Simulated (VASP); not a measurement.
These are PBE GGA, VASP's PBE PAW potentials (set 64) (plane waves; VASP 6.6.1) values and carry that method's errors.

Input for VASP

### INCAR
```
! general
SYSTEM  = Ga32As31Sb
PREC    = Normal
ENCUT   = 400
LREAL   = Auto
LASPH   = T
ISYM    = 0
NELECT  = 259.0

! electronic loop
EDIFF   = 1E-5
NELM    = 100
NELMIN  = 4
ALGO    = Fast
LMAXMIX = 4

! smearing
ISMEAR  = 0
SIGMA   = 0.05

! functional
GGA     = PE

! spin
ISPIN   = 2
MAGMOM  = 64*0.0156
NUPDOWN = 1

! ions
IBRION  = 2
NSW     = 60
ISIF    = 2
EDIFFG  = -0.03

! output
LWAVE   = F
LCHARG  = F
LORBIT  = 10
```

**KPOINTS**
```
Automatic mesh
0
G
  1 1 1
```

**POSCAR**
```
Ga32As31Sb
1
   11.5222104216     0.0000000000     0.0000000000
    0.0000000000    11.5222104216    -0.0000000000
   -0.0000000000    -0.0000000000    11.5222104216
Ga As Sb
32 31 1
Direct
  0.5000000000   0.0000000000   0.0000000000
  0.7500000000   0.2500000000   0.0000000000
  0.7500000000   0.0000000000   0.2500000000
  0.0000000000   0.0000000000   0.0000000000
  0.2500000000   0.2500000000   0.0000000000
  0.5000000000   0.5000000000   0.0000000000
  0.7500000000   0.7500000000   0.0000000000
  0.2500000000   0.0000000000   0.2500000000
  0.4978500000   0.2461890000   0.2537800000
  0.7490360000   0.4989270000   0.2513410000
  0.5000000000   0.0000000000   0.5000000000
  0.7523860000   0.2483360000   0.5042320000
  0.7500000000   0.0000000000   0.7500000000
  0.0000000000   0.5000000000   0.0000000000
  0.2500000000   0.7500000000   0.0000000000
  0.0000000000   0.2500000000   0.2500000000
  0.2500000000   0.5000000000   0.2500000000
  0.5000000000   0.7500000000   0.2500000000
  0.0000000000   0.0000000000   0.5000000000
  0.2500000000   0.2500000000   0.5000000000
  0.4995300000   0.4975620000   0.5034130000
  0.7500000000   0.7500000000   0.5000000000
  0.2500000000   0.0000000000   0.7500000000
  0.5000000000   0.2500000000   0.7500000000
  0.7500000000   0.5000000000   0.7500000000
  0.0000000000   0.7500000000   0.2500000000
  0.0000000000   0.5000000000   0.5000000000
  0.2500000000   0.7500000000   0.5000000000
  0.0000000000   0.2500000000   0.7500000000
  0.2500000000   0.5000000000   0.7500000000
  0.5000000000   0.7500000000   0.7500000000
  0.0000000000   0.7500000000   0.7500000000
  0.6250000000   0.1250000000   0.1250000000
  0.8750000000   0.3750000000   0.1250000000
  0.8750000000   0.1250000000   0.3750000000
  0.1250000000   0.1250000000   0.1250000000
  0.3750000000   0.3750000000   0.1250000000
  0.6250000000   0.6250000000   0.1250000000
  0.8750000000   0.8750000000   0.1250000000
  0.3750000000   0.1250000000   0.3750000000
  0.8750000000   0.6250000000   0.3750000000
  0.6250000000   0.1250000000   0.6250000000
  0.8750000000   0.3750000000   0.6250000000
  0.8750000000   0.1250000000   0.8750000000
  0.1250000000   0.6250000000   0.1250000000
  0.3750000000   0.8750000000   0.1250000000
  0.1250000000   0.3750000000   0.3750000000
  0.3750000000   0.6250000000   0.3750000000
  0.6250000000   0.8750000000   0.3750000000
  0.1250000000   0.1250000000   0.6250000000
  0.3750000000   0.3750000000   0.6250000000
  0.6250000000   0.6250000000   0.6250000000
  0.8750000000   0.8750000000   0.6250000000
  0.3750000000   0.1250000000   0.8750000000
  0.6250000000   0.3750000000   0.8750000000
  0.8750000000   0.6250000000   0.8750000000
  0.1250000000   0.8750000000   0.3750000000
  0.1250000000   0.6250000000   0.6250000000
  0.3750000000   0.8750000000   0.6250000000
  0.1250000000   0.3750000000   0.8750000000
  0.3750000000   0.6250000000   0.8750000000
  0.6250000000   0.8750000000   0.8750000000
  0.1250000000   0.8750000000   0.8750000000
  0.6254130000   0.3791350000   0.3785160000
```

POTCAR, in this order: Ga As Sb (PBE.64 set). Program: vasp_gam.

The run wrote:

OSZICAR:
```
       N       E                     dE             d eps       ncg     rms          rms(c)
DAV:   1     0.159270548995E+04    0.15927E+04   -0.93501E+04   648   0.113E+03
DAV:   2    -0.502804152816E+02   -0.16430E+04   -0.15705E+04   820   0.203E+02
DAV:   3    -0.248642457011E+03   -0.19836E+03   -0.19298E+03   776   0.726E+01
DAV:   4    -0.255735314888E+03   -0.70929E+01   -0.70030E+01   744   0.140E+01
DAV:   5    -0.255909486803E+03   -0.17417E+00   -0.17317E+00   784   0.216E+00    0.215E+01
RMM:   6    -0.249966780733E+03    0.59427E+01   -0.84331E+00   648   0.403E+00    0.127E+01
RMM:   7    -0.249178475642E+03    0.78831E+00   -0.12292E+01   648   0.476E+00    0.297E+00
RMM:   8    -0.249011023969E+03    0.16745E+00   -0.10648E+00   648   0.210E+00    0.149E+00
RMM:   9    -0.249042375752E+03   -0.31352E-01   -0.26668E-01   649   0.853E-01    0.578E-01
RMM:  10    -0.249029095481E+03    0.13280E-01   -0.87126E-02   655   0.444E-01    0.220E-01
RMM:  11    -0.249033194959E+03   -0.40995E-02   -0.17334E-02   670   0.224E-01    0.177E-01
RMM:  12    -0.249031681172E+03    0.15138E-02   -0.40647E-03   650   0.106E-01    0.345E-02
RMM:  13    -0.249031790531E+03   -0.10936E-03   -0.17697E-03   668   0.574E-02    0.391E-02
RMM:  14    -0.249031795335E+03   -0.48034E-05   -0.16988E-04   674   0.251E-02    0.279E-02
RMM:  15    -0.249031768731E+03    0.26603E-04   -0.10652E-04   652   0.160E-02    0.526E-03
RMM:  16    -0.249031771555E+03   -0.28239E-05   -0.29627E-05   437   0.786E-03
   1 F= -.24903177E+03 E0= -.24901298E+03  d E =-.249032E+03  mag=     1.0000
       N       E                     dE             d eps       ncg     rms          rms(c)
DAV:   1    -0.249285808889E+03   -0.25404E+00   -0.37551E+00   720   0.346E+00    0.113E+00
RMM:   2    -0.249304125344E+03   -0.18316E-01   -0.26741E-01   648   0.819E-01    0.350E-01
RMM:   3    -0.249307065313E+03   -0.29400E-02   -0.41385E-02   668   0.328E-01    0.150E-01
RMM:   4    -0.249307554855E+03   -0.48954E-03   -0.71297E-03   688   0.130E-01    0.107E-01
RMM:   5    -0.249307613594E+03   -0.58739E-04   -0.13152E-03   658   0.642E-02    0.315E-02
RMM:   6    -0.249307646067E+03   -0.32474E-04   -0.27368E-04   677   0.295E-02    0.152E-02
RMM:   7    -0.249307644609E+03    0.14587E-05   -0.61797E-05   519   0.138E-02
   2 F= -.24930764E+03 E0= -.24928837E+03  d E =-.275873E+00  mag=     1.0000
       N       E                     dE             d eps       ncg     rms          rms(c)
DAV:   1    -0.249330011484E+03   -0.22365E-01   -0.65597E-01   704   0.142E+00    0.441E-01
RMM:   2    -0.249332982323E+03   -0.29708E-02   -0.44030E-02   648   0.333E-01    0.134E-01
RMM:   3    -0.249333509756E+03   -0.52743E-03   -0.72761E-03   667   0.133E-01    0.637E-02
RMM:   4    -0.249333589239E+03   -0.79483E-04   -0.11901E-03   686   0.530E-02    0.429E-02
RMM:   5    -0.249333602636E+03   -0.13396E-04   -0.23497E-04   642   0.267E-02    0.127E-02
RMM:   6    -0.249333607621E+03   -0.49852E-05   -0.46482E-05   496   0.122E-02
   3 F= -.24933361E+03 E0= -.24931432E+03  d E =-.301836E+00  mag=     1.0000
       N       E                     dE             d eps       ncg     rms          rms(c)
DAV:   1    -0.249366075502E+03   -0.32473E-01   -0.96360E-01   688   0.179E+00    0.425E-01
RMM:   2    -0.249371315356E+03   -0.52399E-02   -0.64491E-02   648   0.439E-01    0.124E-01
RMM:   3    -0.249372258451E+03   -0.94310E-03   -0.10139E-02   663   0.177E-01    0.705E-02
RMM:   4    -0.249372290129E+03   -0.31678E-04   -0.13526E-03   657   0.697E-02    0.395E-02
RMM:   5    -0.249372310567E+03   -0.20438E-04   -0.36070E-04   655   0.353E-02    0.130E-02
RMM:   6    -0.249372318098E+03   -0.75306E-05   -0.87004E-05   554   0.161E-02
   4 F= -.24937232E+03 E0= -.24935303E+03  d E =-.387105E-01  mag=     1.0000
       N       E                     dE             d eps       ncg     rms          rms(c)
DAV:   1    -0.249376643054E+03   -0.43325E-02   -0.38716E-01   712   0.113E+00    0.264E-01
RMM:   2    -0.249378768545E+03   -0.21255E-02   -0.26006E-02   648   0.278E-01    0.777E-02
RMM:   3    -0.249379153226E+03   -0.38468E-03   -0.41130E-03   663   0.112E-01    0.450E-02
RMM:   4    -0.249379167216E+03   -0.13990E-04   -0.55745E-04   659   0.443E-02    0.255E-02
RMM:   5    -0.249379175129E+03   -0.79133E-05   -0.14473E-04   630   0.223E-02    0.882E-03
RMM:   6    -0.249379178069E+03   -0.29397E-05   -0.32917E-05   447   0.103E-02
   5 F= -.24937918E+03 E0= -.24935989E+03  d E =-.455704E-01  mag=     1.0000
       N       E                     dE             d eps       ncg     rms          rms(c)
DAV:   1    -0.249384940770E+03   -0.57656E-02   -0.14849E-01   688   0.726E-01    0.148E-01
RMM:   2    -0.249385716149E+03   -0.77538E-03   -0.10644E-02   650   0.186E-01    0.506E-02
RMM:   3    -0.249385878570E+03   -0.16242E-03   -0.18352E-03   688   0.763E-02    0.313E-02
RMM:   4    -0.249385872963E+03    0.56073E-05   -0.20774E-04   654   0.285E-02    0.141E-02
RMM:   5    -0.249385877232E+03   -0.42697E-05   -0.65041E-05   557   0.146E-02
   6 F= -.24938588E+03 E0= -.24936659E+03  d E =-.669916E-02  mag=     1.0000
       N       E                     dE             d eps       ncg     rms          rms(c)
DAV:   1    -0.249387310273E+03   -0.14373E-02   -0.19550E-01   688   0.831E-01    0.169E-01
RMM:   2    -0.249388329661E+03   -0.10194E-02   -0.14006E-02   650   0.213E-01    0.584E-02
RMM:   3    -0.249388553502E+03   -0.22384E-03   -0.24672E-03   690   0.878E-02    0.368E-02
RMM:   4    -0.249388547080E+03    0.64217E-05   -0.27306E-04   652   0.327E-02    0.166E-02
RMM:   5    -0.249388553556E+03   -0.64762E-05   -0.89933E-05   627   0.172E-02
   7 F= -.24938855E+03 E0= -.24936927E+03  d E =-.937549E-02  mag=     1.0000
       N       E                     dE             d eps       ncg     rms          rms(c)
DAV:   1    -0.249389990260E+03   -0.14432E-02   -0.99654E-02   692   0.589E-01    0.116E-01
RMM:   2    -0.249390542597E+03   -0.55234E-03   -0.68861E-03   650   0.150E-01    0.379E-02
RMM:   3    -0.249390650773E+03   -0.10818E-03   -0.11319E-03   683   0.609E-02    0.243E-02
RMM:   4    -0.249390647121E+03    0.36517E-05   -0.13499E-04   649   0.231E-02    0.109E-02
RMM:   5    -0.249390650104E+03   -0.29823E-05   -0.43810E-05   497   0.118E-02
   8 F= -.24939065E+03 E0= -.24937136E+03  d E =-.209655E-02  mag=     1.0000
```

**OUTCAR**
```
------------------------ aborting loop because EDIFF is reached ----------------------------------------
  FORCE on cell =-STRESS in cart. coord.  units (eV):
  Direction    XX          YY          ZZ          XY          YZ          ZX
  --------------------------------------------------------------------------------------
  Total       46.9517428     46.9560599     46.8833905      0.1119043     -0.0219825     -0.0717980
  in kB       49.1761918     49.1807133     49.1046011      0.1172061     -0.0230240     -0.0751996
  external PRESSURE =      49.1538354 kB  Pullay stress =       0.0000000 kB
  volume of cell :     1529.70
      direct lattice vectors                 reciprocal lattice vectors
    11.522210422  0.000000000  0.000000000     0.086788903  0.000000000  0.000000000
     0.000000000 11.522210422  0.000000000     0.000000000  0.086788903  0.000000000
     0.000000000  0.000000000 11.522210422     0.000000000  0.000000000  0.086788903
  FREE ENERGIE OF THE ION-ELECTRON SYSTEM (eV)
  ---------------------------------------------------
  free  energy   TOTEN  =      -249.3906501036 eV

  energy  without entropy=     -249.3520768223  energy(sigma->0) =     -249.37136346

 total charge

# of ion       s       p       d       tot
------------------------------------------
    1        1.091   1.151   0.129   2.370
    2        1.099   1.138   0.126   2.363
    3        1.099   1.138   0.126   2.363
    4        1.096   1.140   0.126   2.362
    5        1.091   1.151   0.129   2.370
    6        1.099   1.138   0.126   2.363
    7        1.091   1.151   0.128   2.370
    8        1.090   1.152   0.129   2.371
    9        1.094   1.179   0.124   2.398
   10        1.094   1.180   0.125   2.399
   11        1.099   1.137   0.126   2.363
   12        1.095   1.177   0.124   2.396
   13        1.090   1.153   0.129   2.372
   14        1.091   1.151   0.128   2.370
   15        1.096   1.140   0.126   2.362
   16        1.099   1.138   0.126   2.363
   17        1.099   1.138   0.126   2.364
   18        1.099   1.137   0.126   2.363
   19        1.091   1.152   0.129   2.371
   20        1.099   1.137   0.126   2.362
   21        1.095   1.178   0.124   2.397
   22        1.099   1.137   0.126   2.363
   23        1.096   1.140   0.126   2.362
   24        1.099   1.138   0.126   2.363
   25        1.099   1.137   0.126   2.363
   26        1.090   1.151   0.129   2.370
   27        1.099   1.137   0.126   2.363
   28        1.091   1.152   0.129   2.371
   29        1.090   1.153   0.129   2.372
   30        1.090   1.153   0.129   2.372
   31        1.090   1.152   0.129   2.371
   32        1.096   1.140   0.126   2.362
   33        1.223   1.594   0.025   2.842
   34        1.223   1.594   0.025   2.842
   35        1.223   1.594   0.025   2.841
   36        1.223   1.591   0.024   2.838
   37        1.223   1.595   0.025   2.843
   38        1.223   1.594   0.025   2.842
   39        1.223   1.591   0.024   2.838
   40        1.223   1.593   0.025   2.841
   41        1.223   1.594   0.025   2.842
   42        1.223   1.594   0.025   2.842
   43        1.223   1.594   0.025   2.842
   44        1.223   1.591   0.024   2.839
   45        1.223   1.590   0.024   2.838
   46        1.223   1.591   0.024   2.838
   47        1.222   1.595   0.025   2.842
   48        1.223   1.594   0.025   2.842
   49        1.222   1.595   0.025   2.842
   50        1.223   1.591   0.024   2.839
   51        1.223   1.593   0.025   2.841
   52        1.223   1.594   0.025   2.842
   53        1.223   1.591   0.024   2.839
   54        1.223   1.591   0.024   2.839
   55        1.222   1.595   0.025   2.842
   56        1.223   1.591   0.024   2.839
   57        1.212   1.607   0.025   2.843
   58        1.223   1.591   0.024   2.839
   59        1.223   1.591   0.024   2.839
   60        1.212   1.607   0.025   2.843
   61        1.223   1.591   0.024   2.839
   62        1.212   1.606   0.025   2.843
   63        1.221   1.591   0.025   2.837
   64        1.117   1.427   0.026   2.570
--------------------------------------------------
tot         74.031  87.587   4.853 166.471

 magnetization (x)

# of ion       s       p       d       tot
------------------------------------------
    1        0.010   0.003   0.001   0.013
    2        0.010   0.003   0.000   0.014
    3        0.009   0.003   0.001   0.013
    4        0.010   0.003   0.000   0.013
    5        0.010   0.003   0.001   0.013
    6        0.010   0.003   0.000   0.014
    7        0.010   0.003   0.001   0.013
    8        0.009   0.003   0.001   0.013
    9        0.009   0.002   0.001   0.012
   10        0.009   0.002   0.001   0.012
   11        0.010   0.003   0.000   0.014
   12        0.009   0.002   0.001   0.012
   13        0.009   0.003   0.001   0.013
   14        0.010   0.003   0.001   0.013
   15        0.010   0.003   0.000   0.013
   16        0.010   0.003   0.000   0.013
   17        0.010   0.003   0.001   0.013
...
```
(Selected blocks of OUTCAR.)

### CONTCAR
```
Ga32As31Sb
   1.00000000000000
    11.5222104216000005    0.0000000000000000    0.0000000000000000
     0.0000000000000000   11.5222104216000005    0.0000000000000000
     0.0000000000000000    0.0000000000000000   11.5222104216000005
  Ga              As              Sb
    32    31     1
Direct
     0.4999820983181292    0.9993756800594074    0.9996128208813093
     0.7496318517184147    0.2501795759609449    0.9996774049627346
     0.7497259825417556    0.9994865145662776    0.2501720581446982
     0.0000031358856108    0.9999733360149456    0.9999590289512469
     0.2496217276947468    0.2500911502664614    0.9997080479417371
     0.5000981506375080    0.4994828430894423    0.9998062701254881
     0.7500668951977294    0.7506483188001134    0.9994578548741696
     0.2489992111826413    0.9989786447104690    0.2496742790305035
     0.4937474816241175    0.2434846643261755    0.2448613977821752
     0.7558874758879119    0.5059036898551491    0.2442083175343213
     0.5003071363090391    0.9989602733146284    0.5000571388132072
     0.7569920616470013    0.2433521105376223    0.5074699114255649
     0.7501722242924458    0.9989858822481731    0.7510267914088957
     0.0006499875963040    0.5000769332390576    0.9994850695027805
     0.2499826530431151    0.7499962225434978    0.9999694700399107
     0.0005201671520366    0.2502081624043238    0.2502844296925746
     0.2497423997723658    0.4996653999379062    0.2501615496448157
     0.5001990363831293    0.7503116116060098    0.2504359993492017
     0.0007579501967781    0.9990875377428665    0.5000395138644391
     0.2488789419236807    0.2500678461841012    0.4998895659902687
     0.4931114351399261    0.5063602983080365    0.5077596546562698
     0.7498074654350334    0.7505787827682497    0.4997018076229225
     0.2499999700002293    0.9999409999248871    0.7500378549327706
     0.5002795680973258    0.2499336802521646    0.7510740875958895
     0.7497955652036715    0.4998730588271726    0.7509388436602622
     0.0007453009137433    0.7506795268306505    0.2499343347929024
     0.0007268748116348    0.4998970620428606    0.4996871654467094
     0.2493502541227237    0.7506501574834606    0.4999332695998128
     0.0010109944674118    0.2498384532544185    0.7512553613154148
     0.2488193023453222    0.5003148129742541    0.7512397769843810
     0.4998817659291807    0.7509126335685344    0.7511821806555700
     0.0000315686236918    0.7500568122775755    0.7499944049003459
     0.6251261419976045    0.1234630307996770    0.1236132732298711
     0.8765288249670875    0.3747452068463048    0.1234871508392766
     0.8768345644267340    0.1231431618495746    0.3748198223469209
     0.1249351955649754    0.1250503089530043    0.1249457568144582
     0.3736463029968318    0.3749703972586699    0.1238021105157766
     0.6247508838369005    0.6265449287767864    0.1234175884920073
     0.8750264240285821    0.8750591675304044    0.1250211655268932
     0.3727386188580912    0.1226100237907221    0.3756305842806805
     0.8767058953361961    0.6267024262862854    0.3751779407290369
     0.6247273705991744    0.1228246397959998    0.6272455450240992
     0.8774596301047305    0.3754654767165103    0.6274777656081100
     0.8749258799549897    0.1249785486503190    0.8751604309867190
     0.1251331191976397    0.6249593320966765    0.1250427909235810
     0.3750488915058406    0.8748181006344198    0.1250327826199998
     0.1249980035220919    0.3750939334631464    0.3748537169395681
     0.3733675700773691    0.6264935283743904    0.3749783883113082
     0.6250391475781467    0.8749517062377544    0.3749272927990377
     0.1248536954276547    0.1248308512259344    0.6251561496065658
     0.3725191723341319    0.3744007349453790    0.6275905603267138
     0.6252943370468674    0.6271037211104452    0.6272259933262023
     0.8749997790235164    0.8749303888946005    0.6250079440403208
     0.3749304365242341    0.1248794408048737    0.8751832684203744
     0.6249892130999705    0.3750049920129138    0.8751747040057695
     0.8750963885694297    0.6250837806872529    0.8750621764793607
     0.1249709364448674    0.8748818260945141    0.3750415958184155
     0.1249870807710058    0.6251092733505565    0.6249940327491684
     0.3749292870589924    0.8748692215541151    0.6251485152009918
     0.1250618945870414    0.3749914616556156    0.8754446158533105
     0.3750180173947383    0.6249249394314608    0.8752237284010178
     0.6249945532665340    0.8750497147336358    0.8753106817192666
     0.1250096372303201    0.8750219713822170    0.8749676245716005
     0.6250414725733536    0.3748400881360068    0.3764206413702808
```

The cell is charged, with a uniform compensating background; its total energy and pressure hold spurious terms from this charge and are uncorrected, so the 49 kB isn't a real pressure of the crystal. The supercell is sampled at Γ alone, which is coarse: total energies, pressure and levels can be off, energies of defects by several tenths of an eV.

The cell is a supercell with a defect, built from GaAs (zinc blende): Sb_As, charge -3. Sb has as many valence electrons as As, so the three extra electrons go into the host's conduction band and not into a level of the defect: the spin, held at one unpaired electron, is spread over the whole cell, with about 0.013 μB on each Ga atom and less on each As atom. This isn't a true localized charge state of Sb_As.
